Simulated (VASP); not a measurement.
# C in VASP: notebook

Runs on C. Level: PBE+D3(BJ). Tasks: single point.

Program: VASP 6.6.1. These are calculated values, not measurements. Logs are shortened: lines on timing, memory, paths and dates and some standing lists are left out, and cuts for length are marked.

### Step 1. The cell of the first run

The cell holds a disordered packing, 22 atoms: a = 5.918 Å, b = 5.853 Å, c = 6.064 Å, α = 93.73°, β = 95.01°, γ = 87.42°.

### Step 2. Single point, PBE+D3(BJ)

The input, INCAR:

```
SYSTEM = C
PREC = Accurate
ENCUT = 520
EDIFF = 1E-6
ISMEAR = -1
SIGMA = 0.2327
LREAL = Auto
LASPH = .True.
NELM = 60
ALGO = Normal
ISIF = 2
LWAVE = .False.
LCHARG = .False.
GGA = PE
IVDW = 12
NBANDS = 61
ISYM = 0
```

The input, KPOINTS:

```
Automatic mesh
0
Gamma
  1 1 1
  0.25 0.25 0.25
```

The input, POSCAR:

```
C
1.0
    5.9111080000      0.1283830000     -0.2596240000
    0.1283830000      5.8482670000     -0.1913210000
   -0.2596240000     -0.1913210000      6.0554800000
C
22
Direct
    0.7955498105      0.5160568286      0.0243266153
    1.0194242026      0.8493192255      0.3621418274
   -0.0297579015      0.7400795231      0.6699590931
    0.4275184377      0.4554878908      1.1385101504
    0.4369787250      0.1975102225      0.1583420336
   -0.1527067261      0.2270287454      0.0114037261
    0.2577605372      0.4148935616      0.5382231752
    0.4436999613      0.7553443389      0.4145331820
    0.9031714560      0.6859119503      0.1853120391
    0.3001682147      0.1163879544      0.3186337553
    0.3904076408      0.5346310477      0.9223233072
    0.9768308408      0.9277745581      0.7994564405
    0.6929741163      0.7431291674      0.7020498668
    0.4333409738      0.5069074261      0.4182687009
    0.1227205404      0.2347458026      0.4009249472
    0.6542413170      0.6021242201      0.8439882149
    1.0248551086      0.1147768214      0.8903438206
    0.2582103519      0.8758574703      0.3532396328
    0.5431955257      0.9025348701      0.6161893804
    0.8131387665      0.9106790966      0.2104458069
    0.6756044270      1.0831897363      0.1322484869
    0.2255200384      0.4712856662      0.7697761795
```

Potentials or basis: VASP PAW PBE potentials, release 64 (C).

On the command line:

```console
> cat potpaw_PBE.64/C/POTCAR > POTCAR
> mpirun -np 1 vasp_std > vasp.out
```

OUTCAR:

```text
SYSTEM = C
   PREC = Accurate
   ENCUT = 520
   EDIFF = 1E-6
   ISMEAR = -1
   LREAL = Auto
   LASPH = .True.
   NELM = 60
   ISIF = 2
   GGA = PE
   IVDW = 12
   ISYM = 0
 IVDW          = 12

 ion  position               nearest neighbor table
   1  0.796  0.516  0.024-  16 1.42   9 1.47   6 1.70
   2  0.019  0.849  0.362-  18 1.43  20 1.51   9 1.53   3 2.06
   3  0.970  0.740  0.670-  12 1.31  13 1.67   2 2.06
   4  0.428  0.455  0.139-  11 1.41   5 1.52  14 1.70
   5  0.437  0.198  0.158-  10 1.43   4 1.52  21 1.55
   6  0.847  0.227  0.011-  17 1.44  21 1.60   1 1.70
   7  0.258  0.415  0.538-  22 1.45  14 1.46  15 1.51
   8  0.444  0.755  0.415-  18 1.32  14 1.46  19 1.54
   9  0.903  0.686  0.185-  20 1.40   1 1.47   2 1.53
  10  0.300  0.116  0.319-  15 1.35   5 1.43  18 1.47
  11  0.390  0.535  0.922-  22 1.33   4 1.41  16 1.74
  12  0.977  0.928  0.799-  17 1.23   3 1.31  13 2.06
  13  0.693  0.743  0.702-  16 1.27  19 1.35   3 1.67  12 2.06
  14  0.433  0.507  0.418-   8 1.46   7 1.46   4 1.70
  15  0.123  0.235  0.401-  10 1.35   7 1.51
  16  0.654  0.602  0.844-  13 1.27   1 1.42  11 1.74
  17  0.025  0.115  0.890-  12 1.23   6 1.44
  18  0.258  0.876  0.353-   8 1.32   2 1.43  10 1.47
  19  0.543  0.903  0.616-  13 1.35   8 1.54
  20  0.813  0.911  0.210-  21 1.35   9 1.40   2 1.51
  21  0.676  0.083  0.132-  20 1.35   5 1.55   6 1.60
  22  0.226  0.471  0.770-  11 1.33   7 1.45

IMPORTANT INFORMATION: All symmetrisations will be switched off!
NOSYMM: (Re-)initialisation of all symmetry stuff for point group C_1.

----------------------------------------------------------------------------------------

                                     Primitive cell

  volume of cell :     208.6387

  direct lattice vectors                    reciprocal lattice vectors
     5.911108000  0.128383000 -0.259624000     0.169563242 -0.003488083  0.007159687
     0.128383000  5.848267000 -0.191321000    -0.003488083  0.171239496  0.005260710
    -0.259624000 -0.191321000  6.055480000     0.007159687  0.005260710  0.165612852

  length of vectors
     5.918199439  5.852803843  6.064061871     0.169750172  0.171355790  0.165850996

  position of ions in fractional coordinates (direct lattice)
     0.795549810  0.516056829  0.024326615
     0.019424203  0.849319225  0.362141827
     0.970242099  0.740079523  0.669959093
     0.427518438  0.455487891  0.138510150
     0.436978725  0.197510223  0.158342034
     0.847293274  0.227028745  0.011403726
[... 14 lines left out ...]
     0.675604427  0.083189736  0.132248487
     0.225520038  0.471285666  0.769776179

  ion indices of the primitive-cell ions
   primitive index   ion index
                 1           1
                 2           2
                 3           3
                 4           4
                 5           5
                 6           6
[... 14 lines left out ...]
                21          21
                22          22

----------------------------------------------------------------------------------------

 KPOINTS: Automatic mesh

Automatic generation of k-mesh.
 Grid dimensions read from file:
 generate k-points for:    1    1    1

 Generating k-lattice:

  Cartesian coordinates                     Fractional coordinates (reciprocal lattice)
     0.169563242 -0.003488083  0.007159687     1.000000000  0.000000000  0.000000000
    -0.003488083  0.171239496  0.005260710     0.000000000  1.000000000  0.000000000
     0.007159687  0.005260710  0.165612852     0.000000000  0.000000000  1.000000000

  Length of vectors
     0.169750172  0.171355790  0.165850996

  Shift w.r.t. Gamma in fractional coordinates (k-lattice)
     0.250000000  0.250000000  0.250000000

 Subroutine IBZKPT returns following result:
 ===========================================

 Found      1 irreducible k-points:

 Following reciprocal coordinates:
            Coordinates               Weight
  0.250000  0.250000  0.250000      2.000000
   k-points           NKPTS =      1   k-points in BZ     NKDIM =      1   number of bands    NBANDS=     61
   number of dos      NEDOS =    301   number of ions     NIONS =     22
   total plane-waves  NPLWV = 110592
   dimension x,y,z NGX =    48 NGY =   48 NGZ =   48
   dimension x,y,z NGXF=    96 NGYF=   96 NGZF=   96
   ions per type =              22
   NGX,Y,Z   is equivalent  to a cutoff of  13.48, 13.63, 13.16 a.u.
   NGXF,Y,Z  is equivalent  to a cutoff of  26.97, 27.27, 26.32 a.u.
 SYSTEM =  C
   PREC   = accura    normal or accurate (medium, high low for compatibility)
   ISTART =      0    job   : 0-new  1-cont  2-samecut
   ICHARG =      2    charge: 1-file 2-atom 10-const
   ISPIN  =      1    spin polarized calculation?
   LNONCOLLINEAR =      F non collinear calculations
   LSORBIT =      F    spin-orbit coupling
   LASPH  =      T    aspherical Exc in radial PAW
   ENCUT  =  520.0 eV  38.22 Ry    6.18 a.u.  11.00 10.88 11.28*2*pi/ulx,y,z
   NELM   =     60;   NELMIN=  2; NELMDL= -5     # of ELM steps
   EDIFF  = 0.1E-05   stopping-criterion for ELM
   LREAL  =      T    real-space projection
   EDIFFG = 0.1E-04   stopping-criterion for IOM
   NSW    =      0    number of steps for IOM
   IBRION =     -1    ionic relax: 0-MD 1-quasi-New 2-CG
   NFREE  =      0    steps in history (QN), initial steepest desc. (CG)
   ISIF   =      2    stress and relaxation
   ISYM   =      0    0-nonsym 1-usesym 2-fastsym
   POTIM  = 0.5000    time-step for ionic-motion
   TEBEG  =    0.0;   TEEND  =   0.0 temperature during run
   PSTRESS=    0.0 pullay stress
   NELECT =      88.0000    total number of electrons
   NUPDOWN=      -1.0000    fix difference up-down
   EMIN   =  10.00;   EMAX   =-10.00  energy-range for DOS
   EFERMI =   0.00;   METHOD = LEGACY
   ISMEAR =    -1;   SIGMA  =   0.23  broadening in eV -4-tet -1-fermi 0-gaus
   EFERMI_NEDOS =   21; number of points for ismear=-14 and -15
   IALGO  =     38    algorithm
   IMIX   =      4    mixing-type and parameters
     AMIX     =   0.40;   BMIX     =  1.00
     AMIX_MAG =   1.60;   BMIX_MAG =  1.00
  volume/ion in A,a.u.               =       9.48        64.00
  Fermi-wavevector in a.u.,A,eV,Ry     =   1.227733  2.320080 20.508461  1.507329
  Thomas-Fermi vector in A             =   2.362686
   LORBIT       =      0    0 simple, 1 ext, 2 COOP (PROOUT), +10 PAW based schemes
   GGA     = PE    functional components
   LHFCALC =     F    Hartree Fock is set to
   AEXX    =    0.0000 exact exchange contribution
   IVDW    =    12    specifies the selected vdW correction
   LEPSILON=     F    determine dielectric tensor
   LRPA    =     F    only Hartree local field effects (RPA)
 non-spin polarized calculation
  energy-cutoff  :      520.00
  volume of cell :      208.64
 maximum number of plane-waves:      5622
 NGX is ok and might be reduce to    48
   NGX = 21   NGY = 21   NGZ = 23

 number of electron      88.0000000 magnetization

 Free energy of the ion-electron system (eV)
  ---------------------------------------------------
  ext. energy  EPLUGINS =         0.00000000
  ---------------------------------------------------
  free energy    TOTEN  =      -168.30877004 eV

  energy without entropy =     -167.32684521  energy(sigma->0) =     -167.81780763

 E-fermi :   3.6868     XC(G=0): -10.1687

 val. band max:        3.4891328795   @ k =   0.2500   0.2500   0.2500
 cond. band min:       3.8686501640   @ k =   0.2500   0.2500   0.2500
 fundamental gap:      0.3795172845
 Fermi energy:         3.6868076070

 k-point     1 :       0.2500    0.2500    0.2500
  band No.  band energies     occupation
      1     -15.2075      2.00000
      2     -14.6875      2.00000
      3     -13.8455      2.00000
      4     -13.2684      2.00000
      5     -12.8747      2.00000
      6     -12.4663      2.00000
[... 48 lines left out ...]
     55       7.8868      0.00000
     56       8.4983      0.00000
 [bands above 56 left out]

------------------------ aborting loop because EDIFF is reached ----------------------------------------

 Edisp (eV)   -3.31024

 E8    (eV) :    -0.9508

  FORCE on cell =-STRESS in cart. coord.  units (eV):
  Direction    XX          YY          ZZ          XY          YZ          ZX
  --------------------------------------------------------------------------------------
  -------------------------------------------------------------------------------------
  Total      -8.12675    12.68758    -0.18446    -2.04127    -1.07061    10.27710
  in kB     -62.40688    97.43036    -1.41649   -15.67531    -8.22141    78.91988
  external pressure =       11.20 kB  Pullay stress =        0.00 kB

 VOLUME and BASIS-vectors are now :
 -----------------------------------------------------------------------------
  energy-cutoff  :      520.00
  volume of cell :      208.64
      direct lattice vectors                 reciprocal lattice vectors
     5.911108000  0.128383000 -0.259624000     0.169563242 -0.003488083  0.007159687
     0.128383000  5.848267000 -0.191321000    -0.003488083  0.171239496  0.005260710
    -0.259624000 -0.191321000  6.055480000     0.007159687  0.005260710  0.165612852

 POSITION                                       TOTAL-FORCE (eV/Angst)
 -----------------------------------------------------------------------------------
      4.76252      3.11552     -0.15797         2.041404     -2.238219      1.614561
      0.12984      4.90025      2.02541        -1.400536     -3.622623     -1.385343
      5.65628      4.32457      3.66343        -2.292115     -0.493013     -1.655182
      2.54962      2.69220      0.64061        -0.022964     -4.361431      3.747483
      2.56728      1.18090      0.80760         3.712534     -0.950817      0.998408
      5.03463      1.43432     -0.19436        -1.618194      1.885304      1.309119
[... 14 lines left out ...]
      3.96992      0.54795      0.60951        -1.193802      5.733219     -2.976131
      1.19373      2.63788      4.51265        -0.620815      0.199357     -2.610914
 -----------------------------------------------------------------------------------
    total drift:                               -0.000479      0.006779     -0.004093

  FREE ENERGIE OF THE ION-ELECTRON SYSTEM (eV)
  ---------------------------------------------------
  free  energy   TOTEN  =      -171.6190077218 eV

  energy  without entropy=     -170.6370828934  energy(sigma->0) =     -171.12804531
```

Run time: 25 s. Hardware: 1 thread of AMD EPYC 9R45 (Zen 5), shared host; peak memory 0.27 GiB.

Results:

```
Free energy                : -171.6190 eV
Pressure                   : 1.1 GPa
Largest force              : 7.935 eV/Å
Dispersion energy per atom : -0.150 eV
```

Forces on the atoms (eV/Å):
```
C    2.041 -2.238  1.615
C   -1.401 -3.623 -1.385
C   -2.292 -0.493 -1.655
C   -0.023 -4.361  3.747
C    3.713 -0.951  0.998
C   -1.618  1.885  1.309
C   -0.151 -1.189 -0.970
C    2.433 -0.269  5.135
C   -2.434  0.493 -1.154
C   -0.331 -1.820 -3.164
C    3.313  1.126 -0.297
C    2.219 -2.730 -1.751
C    4.084  1.342 -1.301
C   -1.598  2.058 -3.863
C    0.783  3.846  3.019
C   -3.335 -4.385  5.711
C   -1.828  5.805  3.627
C   -3.044  4.390 -2.012
C   -0.458 -0.627 -4.629
C    1.742 -4.194  2.607
C   -1.194  5.733 -2.976
C   -0.621  0.199 -2.611
```

Caveat: the k points lie up to 1.08 Å⁻¹ apart; the atoms stand as in a frame of molecular dynamics.

(Continued in part 2 of 2.)
